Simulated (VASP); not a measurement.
Computed with HSE06 screened hybrid, VASP's PBE PAW potentials (set 64) (plane waves; VASP).

VASP ran on this input.

### POSCAR
```
B31N31
1
    7.2488848260     0.0000000000     0.0000000000
    0.0000000000     7.2488848260     0.0000000000
    0.0000000000     0.0000000000     7.2488848260
B N
31 31
Direct
  0.4987156325   0.9984253261   0.9984762277
  0.7487057737   0.2509110235   0.9990536873
  0.7487655857   0.9990405766   0.2509138482
  0.9997604114   0.9998180713   0.9998528687
  0.2478371026   0.2485137117   0.9985915441
  0.5001862704   0.4994309861   0.9989632429
  0.7510969793   0.7518021624   0.9985106224
  0.2478784388   0.9985198862   0.2485728708
  0.4841441397   0.2334897820   0.2335509139
  0.7662741812   0.5155756885   0.2334170186
  0.5001980712   0.9989207630   0.4994647360
  0.7661166007   0.2334707520   0.5154396489
  0.7510668765   0.9985518464   0.7517741319
  0.0012109349   0.5009010062   0.9984576551
  0.2500265897   0.7495851345   0.9991644778
  0.0005697318   0.2509037363   0.2509248623
  0.2519454698   0.4998400437   0.2534544061
  0.4997434076   0.7477351245   0.2534668124
  0.0012195453   0.9983740586   0.5009219708
  0.2518435964   0.2533402178   0.4999448193
  0.7462248293   0.7477619241   0.4998850686
  0.2500201576   0.9990600209   0.7496573444
  0.4996943713   0.2533901923   0.7477961672
  0.7461708421   0.4999000435   0.7477525913
  0.0011418000   0.7517820946   0.2485622942
  0.0006544917   0.4993877947   0.4994217312
  0.2515418049   0.7480518978   0.5004058931
  0.0010457925   0.2485033049   0.7517771233
  0.2514322124   0.5003472871   0.7481359706
  0.4992160737   0.7481116886   0.7480977397
  0.0005191115   0.7495500267   0.7496031840
  0.6249000792   0.1261808165   0.1262295982
  0.8734346212   0.3746960492   0.1261704470
  0.8734420036   0.1261440916   0.3747476905
  0.1238824195   0.1252002970   0.1252744339
  0.3769772180   0.3748957013   0.1268360187
  0.6247222143   0.6226998338   0.1267688416
  0.8744156000   0.8757250727   0.1252085412
  0.3769421849   0.1267818657   0.3749305176
  0.8728119527   0.6226909187   0.3748596178
  0.6246974428   0.1267911511   0.6226694367
  0.8727527053   0.3748745743   0.6226096361
  0.8743678365   0.1252256431   0.8757403357
  0.1241106965   0.6255776469   0.1240185996
  0.3740283789   0.8755139481   0.1240360274
  0.1250587942   0.3749800298   0.3750147771
  0.3644871234   0.6352000607   0.3657538227
  0.6246224539   0.8745585171   0.3750396705
  0.1240335880   0.1239307717   0.6256531733
  0.3642628891   0.3655932890   0.6353529148
  0.6339085766   0.6352917027   0.6352525816
  0.8756286496   0.8755251600   0.6256055347
  0.3739980430   0.1239542080   0.8755948117
  0.6245749920   0.3750321823   0.8745220088
  0.8756030386   0.6255848706   0.8755378196
  0.1231921348   0.8764382637   0.3745611783
  0.1243634251   0.6245049650   0.6245898325
  0.3750699053   0.8752520172   0.6245667665
  0.1231042316   0.3745141587   0.8765118634
  0.3750634148   0.6245297775   0.8752685130
  0.6250532103   0.8764502019   0.8764505844
  0.1246543503   0.8749040412   0.8749649324
```

INCAR:
```
! general
SYSTEM   = B31N31
PREC     = Normal
ENCUT    = 400
LREAL    = Auto
LASPH    = .TRUE.
ISYM     = 0
NELECT   = 247.0

! electronic loop
EDIFF    = 1E-5
NELM     = 50
NELMIN   = 4
ALGO     = Normal

! smearing
ISMEAR   = 0
SIGMA    = 0.05

! functional
GGA      = PE
LHFCALC  = .TRUE.
AEXX     = 0.25
HFSCREEN = 0.2
PRECFOCK = Fast

! spin
ISPIN    = 2
MAGMOM   = 62*0.0161
NUPDOWN  = 1

! ions
ISIF     = 0

! output
LWAVE    = .FALSE.
LCHARG   = .FALSE.
LORBIT   = 10
```

File KPOINTS:
```
Automatic mesh
0
Gamma
1 1 1
0 0 0
```

POTCAR, in this order: B N (PBE.64 set). Program: vasp_gam. Read from the step before: WAVECAR.

What VASP printed:

File OSZICAR:
```
       N       E                     dE             d eps       ncg     rms          rms(c)
DAV:   1    -0.630035101948E+03   -0.63004E+03   -0.76687E+00   620   0.843E+00    0.270E+00
DAV:   2    -0.630089974401E+03   -0.54872E-01   -0.20618E-01   698   0.121E+00    0.173E+00
DAV:   3    -0.630074300242E+03    0.15674E-01   -0.36435E-02   704   0.566E-01    0.972E-01
DAV:   4    -0.630070052763E+03    0.42475E-02   -0.82190E-03   720   0.245E-01    0.575E-01
DAV:   5    -0.630068549559E+03    0.15032E-02   -0.11680E-03   704   0.947E-02    0.328E-01
DAV:   6    -0.630068066179E+03    0.48338E-03   -0.42944E-04   690   0.597E-02    0.175E-01
DAV:   7    -0.630067927530E+03    0.13865E-03   -0.98538E-05   690   0.311E-02    0.945E-02
DAV:   8    -0.630067884292E+03    0.43239E-04   -0.27007E-05   506   0.185E-02    0.525E-02
DAV:   9    -0.630067872158E+03    0.12133E-04   -0.11864E-05   400   0.119E-02    0.284E-02
DAV:  10    -0.630067868948E+03    0.32105E-05   -0.30448E-06   402   0.552E-03
   1 F= -.63006787E+03 E0= -.63006787E+03  d E =-.178599E-15  mag=     1.0000
```

### OUTCAR
```
------------------------ aborting loop because EDIFF is reached ----------------------------------------
  volume of cell :      380.90
      direct lattice vectors                 reciprocal lattice vectors
     7.248884826  0.000000000  0.000000000     0.137952254  0.000000000  0.000000000
     0.000000000  7.248884826  0.000000000     0.000000000  0.137952254  0.000000000
     0.000000000  0.000000000  7.248884826     0.000000000  0.000000000  0.137952254
  FREE ENERGIE OF THE ION-ELECTRON SYSTEM (eV)
  ---------------------------------------------------
  free  energy   TOTEN  =      -630.0678689476 eV

  energy  without entropy=     -630.0678689476  energy(sigma->0) =     -630.06786895

  exchange ACFDT corr.  =         0.00000000  see jH, gK, PRB 81, 115126

 total charge

# of ion       s       p       d       tot
------------------------------------------
    1        0.678   1.336   0.000   2.014
    2        0.672   1.333   0.000   2.005
    3        0.672   1.333   0.000   2.006
    4        0.672   1.336   0.000   2.009
    5        0.672   1.323   0.000   1.995
    6        0.672   1.335   0.000   2.007
    7        0.672   1.323   0.000   1.996
    8        0.672   1.323   0.000   1.996
    9        0.713   1.298   0.000   2.010
   10        0.713   1.298   0.000   2.011
   11        0.672   1.335   0.000   2.007
   12        0.713   1.298   0.000   2.011
   13        0.672   1.323   0.000   1.995
   14        0.678   1.336   0.000   2.014
   15        0.673   1.339   0.000   2.012
   16        0.672   1.333   0.000   2.006
   17        0.676   1.343   0.000   2.019
   18        0.676   1.344   0.000   2.020
   19        0.678   1.336   0.000   2.014
   20        0.676   1.344   0.000   2.020
   21        0.676   1.344   0.000   2.020
   22        0.673   1.339   0.000   2.012
   23        0.676   1.344   0.000   2.020
   24        0.676   1.343   0.000   2.020
   25        0.672   1.323   0.000   1.995
   26        0.672   1.334   0.000   2.006
   27        0.676   1.348   0.000   2.024
   28        0.672   1.323   0.000   1.995
   29        0.676   1.348   0.000   2.024
   30        0.676   1.348   0.000   2.025
   31        0.673   1.339   0.000   2.012
   32        1.230   2.715   0.000   3.945
   33        1.230   2.715   0.000   3.945
   34        1.230   2.715   0.000   3.945
   35        1.227   2.716   0.000   3.943
   36        1.230   2.708   0.000   3.938
   37        1.230   2.708   0.000   3.938
   38        1.227   2.716   0.000   3.943
   39        1.230   2.708   0.000   3.938
   40        1.230   2.708   0.000   3.938
   41        1.230   2.708   0.000   3.938
   42        1.230   2.708   0.000   3.938
   43        1.227   2.716   0.000   3.943
   44        1.229   2.697   0.000   3.926
   45        1.229   2.697   0.000   3.926
   46        1.227   2.723   0.000   3.950
   47        1.253   2.600   0.000   3.853
   48        1.227   2.723   0.000   3.950
   49        1.229   2.697   0.000   3.926
   50        1.253   2.600   0.000   3.854
   51        1.253   2.600   0.000   3.854
   52        1.229   2.697   0.000   3.926
   53        1.229   2.697   0.000   3.926
   54        1.227   2.723   0.000   3.950
   55        1.229   2.697   0.000   3.926
   56        1.232   2.704   0.000   3.936
   57        1.226   2.714   0.000   3.940
   58        1.226   2.714   0.000   3.940
   59        1.232   2.704   0.000   3.936
   60        1.226   2.714   0.000   3.940
   61        1.232   2.703   0.000   3.936
   62        1.227   2.713   0.000   3.941
--------------------------------------------------
tot         59.181 124.963   0.000 184.145

 magnetization (x)

# of ion       s       p       d       tot
------------------------------------------
    1       -0.002   0.005   0.000   0.002
    2       -0.001  -0.002   0.000  -0.003
    3       -0.001  -0.002   0.000  -0.003
    4       -0.001  -0.000   0.000  -0.001
    5       -0.002  -0.006   0.000  -0.008
    6       -0.001  -0.002   0.000  -0.004
    7       -0.002  -0.006   0.000  -0.008
    8       -0.002  -0.006   0.000  -0.008
    9       -0.010  -0.093   0.000  -0.103
   10       -0.010  -0.092   0.000  -0.102
   11       -0.001  -0.002   0.000  -0.004
   12       -0.010  -0.093   0.000  -0.103
   13       -0.002  -0.006   0.000  -0.008
   14       -0.002   0.005   0.000   0.002
   15       -0.001  -0.002   0.000  -0.004
   16       -0.001  -0.002   0.000  -0.003
   17       -0.004  -0.009   0.000  -0.013
   18       -0.004  -0.009   0.000  -0.013
   19       -0.002   0.005   0.000   0.002
   20       -0.004  -0.009   0.000  -0.013
   21       -0.004  -0.009   0.000  -0.013
   22       -0.001  -0.002   0.000  -0.004
   23       -0.004  -0.009   0.000  -0.013
...
```
(Selected blocks of OUTCAR.)

The cell is charged, with a uniform compensating background. The supercell is sampled at Γ alone, which is coarse: total energies, pressure and levels can be off, energies of defects by several tenths of an eV.

The cell is a supercell with a defect, built from BN (zinc blende): vac_B-vac_N, charge +1. The cell's shape comes from a PBE relaxation. The total moment was held at 1 μB. The run ended in a broken-symmetry state: the three N atoms beside the boron vacancy carry about 0.41 μB each, and the three B atoms beside the nitrogen vacancy carry opposite moments of about −0.10 μB each. This run alone doesn't show whether another total spin, such as a quartet, lies lower.
